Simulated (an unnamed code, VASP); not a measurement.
# Two plane-wave programs on Al2SbP

```
P Sb Al
1.0
     4.10405    0.00000    0.00000
    -2.05203    3.55421    0.00000
     0.00000    0.00000    6.78355
P Sb Al
1 1 2
Direct
  0.66667 0.33333 0.00153
  0.33333 0.66667 0.49557
  0.66667 0.33333 0.65020
  0.33333 0.66667 0.10271
```

The cell was built by a generator and needn't be a form met in nature.

Alike in both runs: task single point; functional HSE06; k mesh 6 × 6 × 2; no spin polarisation.

|  | VASP | unnamed code |
| --- | --- | --- |
| version | VASP 6.6.1 | unnamed code |
| potentials or method | VASP PAW PBE potentials, release 64 (P, Sb, Al) | plane waves, PAW |
| plane-wave cutoff (eV) | 520 | 420 |
| occupations | gaussian, width 0.01 eV | fixed |
| valence electrons in the cell | 16 | 26 |

VASP gave:

```
gap on the k mesh at the Fermi level (eV) : 0.96
pressure (GPa)                            : -0.6
rms of the force components (eV/Å)        : 0.025
```

Q: Estimate the unnamed code's values.

A: gap on the k mesh at the Fermi level (eV): 0.95; pressure (GPa): -0.3; rms of the force components (eV/Å): 0.014.

Atom by atom the forces differ by 0.015 eV/Å (rms over components). The two sets of potentials don't hold the same shells in valence. The unnamed code warned: «stress_exchange_threshold_loose».

Caveats: the k mesh is coarse (spacing up to 0.46 Å⁻¹), so the values aren't converged, least of all with exact exchange; the PAW data sets were made with another functional, which shifts forces and pressure a little (VASP); spin-orbit coupling is left out, which moves the levels of the heavy elements. A k mesh can miss the band edges.

Time and hardware:

- unnamed code: 20 s of wall time on 4 threads of an Arm Neoverse V2, started by `dft run input.yaml --threads 4 --pin off --max-ram 3686MiB --backend cpu --events-out ev --progress --plain --runs-dir out`.

Each run was timed once on a host shared with other jobs, which can slow it. A run may also have computed things that aren't shown. The unnamed code was a development build. These times show the scale of the cost.
